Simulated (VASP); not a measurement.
Wanted: the native input for a VASP 6.6.1 run.

```
Task                   : single point
Functional             : PBEsol
Dispersion             : D4
Potentials or basis    : VASP PAW PBE potentials, release 64 (Co, C)
Cutoff                 : 520 eV
k mesh                 : 15 × 15 × 1
Occupations            : methfessel-paxton, width 0.1 eV
Spin                   : collinear spin, typed start
Starting moments       : [1.98, 1.9, 1.73, 0.0, 0.0] μB
Dipole correction      : yes
Further INCAR settings : ALGO = Fast; EDIFF = 1e-06; NBANDS = 30
```

The structure of Co3C2 (an interface model) lies in POSCAR:

```
Co3C2
1.0
    2.4568680495      0.0000000000      0.0000000000
   -1.2284340248      2.1277101446      0.0000000000
    0.0000000000      0.0000000000     20.8454577550
Co C
3 2
Direct
    0.3333333333      0.6666666667      0.3358045711
    0.6666666667      0.3333333333      0.4274610871
    0.3333333333      0.6666666667      0.5205012785
    1.0000000000      0.0000000000      0.6188486281
    0.3333333333      0.6666666667      0.6199308308
```

The cell was built by a generator and needn't be a form met in nature.

These files were run (other wordings do the same):

INCAR

```
SYSTEM = Co3C2
  ALGO = Fast
  DIPOL = 0.5 0.5 0.505
  EDIFF = 1E-6
  ENCUT = 520
  GGA = PS
  IDIPOL = 3
  ISIF = 2
  ISMEAR = 1
  ISPIN = 2
  IVDW = 13
  LASPH = .True.
  LCHARG = .False.
  LDIPOL = .True.
  LMAXMIX = 4
  LORBIT = 11
  LREAL = .False.
  LWAVE = .False.
  MAGMOM = 1.98 1.9 1.73 0 0
  NBANDS = 30
  NELM = 150
  PREC = Accurate
  SIGMA = 0.1
```

KPOINTS

```
k-points
0
Gamma
  15 15 1
  0 0 0
```

Potentials or basis: VASP PAW PBE potentials, release 64 (Co, C).

Command:

```console
$ cat potpaw_PBE.64/Co/POTCAR potpaw_PBE.64/C/POTCAR > POTCAR
$ mpirun -np 1 vasp_std > vasp.out
```

Results of the run:

- Largest force: 0.067 eV/Å
- Band gap on the k mesh: none (metal or under the smearing width)
- Net moment: 4.68 μB per cell
- Site moments: Co +1.68, +1.56, +1.46; C +0.04, -0.04 μB
- Valence electrons inside the program's atomic spheres: Co 8.22, 8.42, 8.40; C 2.65, 2.69
- Dispersion energy per atom: -0.148 eV

Caveat: the PAW data sets were made with another functional, which shifts forces and pressure a little.

Run time: 5.6 min on 1 thread of Intel(R) Xeon(R) Platinum 8559C (Emerald Rapids), with other jobs on the host, peak memory 0.33 GiB.
